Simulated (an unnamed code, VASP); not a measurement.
# Ti2CO2 in two plane-wave programs, part 2 of 2

Aim: how closely do two programs agree when they are given the same cell, functional and k mesh? The structure shown is the end of the unnamed-code relaxation below.

VASP 6.6.1 and the unnamed code.

So far: The starting structure; the unnamed code: relaxation, PBE; VASP: single point, PBE, pair 1.

### Step 4. Side by side

Known differences besides the potentials themselves: the unnamed code cuts the interaction across the vacuum, VASP repeats the sheet with a dipole correction (LDIPOL); the cutoff is 420 eV in the unnamed code and 520 eV in VASP. Total energies have different zeros and are not compared.

Both answers:

| quantity | unnamed code | VASP | difference |
| --- | --- | --- | --- |
| gap on the k mesh (eV) | 0.336 | 0.332 | +0.004 |

Forces (eV/Å; atoms numbered as in POSCAR):

| atom | unnamed code x, y, z | VASP x, y, z |
| --- | --- | --- |
| C1 | 0.000, 0.000, 0.000 | 0.000, 0.000, 0.000 |
| Ti2 | 0.000, 0.000, -0.002 | 0.000, 0.000, -0.036 |
| Ti3 | 0.000, 0.000, 0.002 | 0.000, 0.000, 0.036 |
| O4 | 0.000, 0.000, -0.004 | 0.000, 0.000, 0.049 |
| O5 | 0.000, 0.000, 0.004 | 0.000, 0.000, -0.049 |

The forces differ by 23 meV/Å r.m.s., where the r.m.s. force is 0.002 eV/Å in the unnamed code and 0.022 eV/Å in VASP: the atoms lie near their places of rest in the unnamed code, so a percentage would say little (all taken over all components). A gap on the mesh is an upper bound, since the band edges may lie between its points. Where the cell holds vacuum, a pressure given here is an average over it and none of the material.

### Step 5. The unnamed code: relaxation, PBE

This run makes the geometry at which the two programs are then compared.

The structure compared here is the end of the unnamed-code relaxation.

input.yaml

```yaml
crystal:
  lattice:
    - [3.0289651533, 0.0, 0.0]
    - [-1.5144825766, 2.62316077, 0.0]
    - [0.0, 0.0, 32.6]
  atoms:
    - { symbol: C, position: [0.0, 0.0, 0.3067484663] }
    - { symbol: Ti, position: [0.3333333333, 0.6666666667, 0.3468488559] }
    - { symbol: Ti, position: [0.6666666667, 0.3333333333, 0.2666480766] }
    - { symbol: O, position: [0.6666666667, 0.3333333333, 0.3746676421] }
    - { symbol: O, position: [0.3333333333, 0.6666666667, 0.2388292904] }
  periodic: [true, true, false]
kpoints:
  mp_grid: { grid: [18, 18, 1] }
hamiltonian:
  xc: pbe
  pseudopotentials: { kind: paw, paw: { folder: soft_1 } }
scf:
  occupations: { method: fixed }
output:
  forces: true
  stress: true
  eigenvalues: true
relax:
  adjacent_minimum: "off"
  f_tol: 0.001
  max_steps: 60
  cell: { stress_2d_tol: 0.002 }
```

The run is started by

```
$ dft run input.yaml --threads 4 --pin off --max-ram 16384MiB --backend cpu --events-out ev --progress --plain --runs-dir out
```

Numbers of over 12 decimals in the logs are rounded to 6 here.

The program printed:

```text
[...]
Crystal: 5 atoms, lattice volume = 259.022 Å³
Basis set: ecut = 420 eV, 4993 PW (Γ), exchange–correlation on 48×48×450 points (8 copies of the dense FFT grid, shifted against one another)
Bands: 25, of which v1, the nominal top of the filled ones, is band 20 counted from 1 (19 counted from 0)
Symmetry: 12 space group operations
[...]
k-points: 37 of 324
[...]
cell:  # Å, volume = 259.0490 Å³
    - [3.029122, -2.8869084006544395e-11, 0]
    - [-1.514561, 2.623297, 0]
    - [0, 0, 32.6]
  atoms:
    - { symbol: C, position: [0, 0, 0.30674846626] }
    - { symbol: Ti, position: [0.333333, 0.666667, 0.346841] }
    - { symbol: Ti, position: [0.666667, 0.333333, 0.266656] }
    - { symbol: O, position: [0.666667, 0.333333, 0.374651] }
    - { symbol: O, position: [0.333333, 0.666667, 0.238846] }
[key lines of the parts left out:]
SCF converged after 7 iterations
Free energy (F): -6390.430158 eV
Fermi energy:    -5.791779 eV
P = ½ c Tr σ = -0.0006 N/m
```

The job ended after 27 s (4 threads of Arm Neoverse V1, shared host; peak memory 0.71 GiB).

### Step 6. VASP: single point, PBE, pair 2

The same cell, functional and mesh now go to VASP, with its own data sets.

INCAR

```
SYSTEM = Ti2CO2
PREC = Accurate
ENCUT = 520
EDIFF = 1E-06
NELM = 120
ISMEAR = 0
SIGMA = 0.01
LREAL = .FALSE.
ALGO = Normal
GGA = PE
NBANDS = 26
LASPH = .TRUE.
LORBIT = 11
LWAVE = .FALSE.
LCHARG = .FALSE.
ISIF = 2
LDIPOL = .TRUE.
IDIPOL = 3
DIPOL = 0.5 0.5 0.307
LVHAR = .TRUE.
GGA_COMPAT = .FALSE.
EFERMI = MIDGAP
NELMDL = -8
KPAR = 2
```

POSCAR

```
Ti2CO2
1.0
    3.0291224713      0.0000000000      0.0000000000
   -1.5145612356      2.6232970113      0.0000000000
    0.0000000000      0.0000000000     32.6000000000
C Ti O
1 2 2
Direct
    0.0000000000      0.0000000000      0.3067484663
    0.3333333333      0.6666666667      0.3468405679
    0.6666666667      0.3333333333      0.2666563646
    0.6666666667      0.3333333333      0.3746509160
    0.3333333333      0.6666666667      0.2388460165
```

KPOINTS

```
Automatic mesh
0
Gamma
18 18 1
0 0 0
```

PAW data sets: C, Ti_sv and O (PBE family, release 64).

The run is started by

```
$ mpirun -np 2 vasp_std
```

The program printed:

```text
[... set-up lines as in an earlier step ...]
 entering main loop
       N       E                     dE             d eps       ncg     rms          rms(c)
DAV:   1     0.456329912949E+03    0.45633E+03   -0.20244E+04  2308   0.133E+03
DAV:   2     0.161953184918E+02   -0.44013E+03   -0.43195E+03  2514   0.394E+02
DAV:   3    -0.528948146356E+02   -0.69090E+02   -0.68142E+02  2784   0.155E+02
DAV:   4    -0.591037775836E+02   -0.62090E+01   -0.62011E+01  3108   0.432E+01
[...]
DAV:  26    -0.450425328400E+02   -0.11965E-05   -0.55205E-08   974   0.129E-03    0.184E-04
DAV:  27    -0.450425339381E+02   -0.10980E-05   -0.49128E-08   992   0.109E-03    0.997E-05
DAV:  28    -0.450425342805E+02   -0.34241E-06   -0.17149E-08   968   0.712E-04
   1 F= -.45042534E+02 E0= -.45042534E+02  d E =-.720355-121
```

Parts of OUTCAR (step 6):

```text
  Total        0.2327783      0.2327783      0.0858585      0.0000000      0.0000000     -0.0000000
  in kB        1.4396973      1.4396973      0.5310216      0.0000000      0.0000000     -0.0000000
  external PRESSURE =       1.1368054 kB  Pullay stress =       0.0000000 kB

 POSITION                                       TOTAL-FORCE (eV/Angst)
 -----------------------------------------------------------------------------------
      0.00000      0.00000     10.00000         0.000000     -0.000000      0.000000
     -0.00000      1.74886     11.30700        -0.000000     -0.000000     -0.033436
      1.51456      0.87443      8.69300         0.000000      0.000000      0.033436
      1.51456      0.87443     12.21362         0.000000     -0.000000      0.051943
     -0.00000      1.74886      7.78638        -0.000000      0.000000     -0.051943
 -----------------------------------------------------------------------------------
    total drift:                               -0.000000     -0.000000      0.000381

  FREE ENERGIE OF THE ION-ELECTRON SYSTEM (eV)
  ---------------------------------------------------
  free  energy   TOTEN  =       -45.0425342805 eV

  energy  without entropy=      -45.0425342805  energy(sigma->0) =      -45.04253428

[... 3 further parts left out ...]
[key lines of the parts left out:]
E-fermi :  -2.9473
```

The run ends at a pressure of 0.11 GPa, with forces up to 0.052 eV/Å.

### Step 7. Differences

What differs besides the data sets and the points named for the pairs above, as far as they apply: fixed occupations in the unnamed code, narrow Gaussian smearing in VASP. Total energies have different zeros and are not compared.

Compared:

| quantity | unnamed code | VASP | difference |
| --- | --- | --- | --- |
| gap on the k mesh (eV) | 0.332 | 0.328 | +0.003 |

Forces (eV/Å; atoms numbered as in POSCAR):

| atom | unnamed code x, y, z | VASP x, y, z |
| --- | --- | --- |
| C1 | 0.000, 0.000, 0.000 | 0.000, 0.000, 0.000 |
| Ti2 | 0.000, 0.000, 0.000 | 0.000, 0.000, -0.033 |
| Ti3 | 0.000, 0.000, 0.000 | 0.000, 0.000, 0.033 |
| O4 | 0.000, 0.000, 0.000 | 0.000, 0.000, 0.052 |
| O5 | 0.000, 0.000, 0.000 | 0.000, 0.000, -0.052 |

The forces differ by 23 meV/Å r.m.s., where the r.m.s. force is 0.000 eV/Å in the unnamed code and 0.023 eV/Å in VASP: the atoms lie near their places of rest in the unnamed code, so a percentage would say little (all taken over all components). A gap on the mesh is an upper bound, since the band edges may lie between its points. Where the cell holds vacuum, a pressure given here is an average over it and none of the material.

### Step 8. Outcome

| Property | Result |
| --- | --- |
| r.m.s. force difference (single point, PBE, pair 1) | 23 meV/Å |
| r.m.s. force difference (single point, PBE, pair 2) | 23 meV/Å |

What this shows: The r.m.s. force difference is 23 meV/Å (single point, PBE, pair 1), beyond the 12 meV/Å picked in this series as the mark of a large difference. What causes the difference of the single point, PBE, pair 1 pair stays open here. What causes the difference of the single point, PBE, pair 2 pair stays open here. How closely two codes agree says nothing of how well the functional describes the real material.

[Lines on the potential files, build, host, timing and source positions are cut from VASP's logs without a mark.]

[Logs are printed without paths, hosts, clocks, repeated set-up lines and the standing remarks that a program may print on its own settings, such as how far it seeks lower states.]

[Hosts, paths, dates, database ids (printed as entryN), source tags and the programs' standing remarks are cut or masked in the printed files.]

[VASP runs that did not converge can be left out without a line of their own.]
